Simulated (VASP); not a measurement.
Here is the system:

```
CELL_PARAMETERS angstrom
      5.01833     0.00000     0.00000
      0.00000     5.01833     0.00000
      0.00000     0.00000     3.44362
ATOMIC_POSITIONS crystal
  Pb 0.00000 0.00000 0.00000
  Pb 0.50000 0.50000 0.50000
  O  0.30720 0.30720 0.00000
  O  0.80720 0.19280 0.50000
  O  0.19280 0.80720 0.50000
  O  0.69280 0.69280 0.00000
```

Calculation: PBE GGA with D4 dispersion, VASP's PBE PAW potentials (set 64) (plane waves; VASP). Run with 520 eV cut-off, 5×5×7 Γ-centred mesh, tetrahedra with Blöchl corrections, potentials Pb_d O.

The cores are frozen, which limits the accuracy of field gradients.

Q: Give the principal components of the electric field gradient (V/Å²) and the asymmetry η at each nucleus.

A: 
```csv
atom,Vxx,Vyy,Vzz,η
Pb1,-104.8,-26.1,130.8,0.60
Pb2,-104.8,-26.1,130.8,0.60
O3,79.6,53.3,-132.9,0.20
O4,79.6,53.3,-132.9,0.20
O5,79.6,53.3,-132.9,0.20
O6,79.6,53.3,-132.9,0.20
```

The compound is PbO2 in the rutile structure. It was relaxed first.
